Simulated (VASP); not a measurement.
Level of theory: PBE GGA, VASP's PBE PAW potentials (set 64) (plane waves; VASP 6.6.1).

VASP input:

**INCAR**
```
PSTRESS=100   ! kbar
ISMEAR=0   ! Gaussian
LASPH=.TRUE.
SYSTEM=Sr
LREAL=.FALSE.   ! projection in real space or not
GGA=PE   ! PBE
LMAXMIX=4
IBRION=2   ! conjugate gradients
ENCUT=480
PREC=Accurate
EDIFF=1E-7
ISIF=3   ! ions, shape and volume
NSW=40   ! most ionic steps
ALGO=Normal   ! blocked Davidson
LCHARG=.FALSE.
EDIFFG=-0.01
NELM=100
LWAVE=.FALSE.
SIGMA=0.05
```

File POSCAR:
```
Sr
1
    0.0000000000     3.0092282540     3.0092282540
    3.0092282540     0.0000000000     3.0092282540
    3.0092282540     3.0092282540     0.0000000000
Sr
1
Direct
  0.0000000000   0.0000000000   0.0000000000
```

File KPOINTS:
```
Automatic mesh
0
Gamma
8 8 8
0 0 0
```

POTCAR, in this order: Sr_sv (PBE.64 set). Program: vasp_std.

Energy and stress use the plane-wave basis of the starting cell.

Predict the energy per atom (σ→0), volume per atom, band gap (on the k-mesh).

```json
{
 "energy per atom (σ→0)": "-1.211 eV/atom",
 "band gap (on the k-mesh)": "none (metal, semimetal or under 0.01 eV)",
 "volume_per_atom": "35.93 Å³/atom"
}
```

File OSZICAR:
```
...
       N       E                     dE             d eps       ncg     rms          rms(c)
DAV:   1    -0.121137552091E+01    0.81697E-03   -0.24338E-04   684   0.129E-01    0.252E-02
DAV:   2    -0.121136633522E+01    0.91857E-05   -0.17256E-05   671   0.377E-02    0.832E-03
DAV:   3    -0.121136410107E+01    0.22341E-05   -0.11274E-05   772   0.219E-02    0.793E-03
DAV:   4    -0.121136487999E+01   -0.77892E-06   -0.18723E-07   481   0.404E-03    0.366E-03
DAV:   5    -0.121136564001E+01   -0.76002E-06   -0.84826E-07   721   0.538E-03    0.939E-04
DAV:   6    -0.121136562673E+01    0.13277E-07   -0.19780E-09   263   0.390E-04
  19 F= 0.10311119E+01 E0= 0.10314809E+01  d E =-.806018E-05
```

The compound is Sr in the fcc structure. This run relaxes it under an external pressure of 10 GPa, where real strontium is bcc, so the results are for a compressed fcc phase that isn't the stable one. Symmetry was kept, so distortions that lower it aren't found.
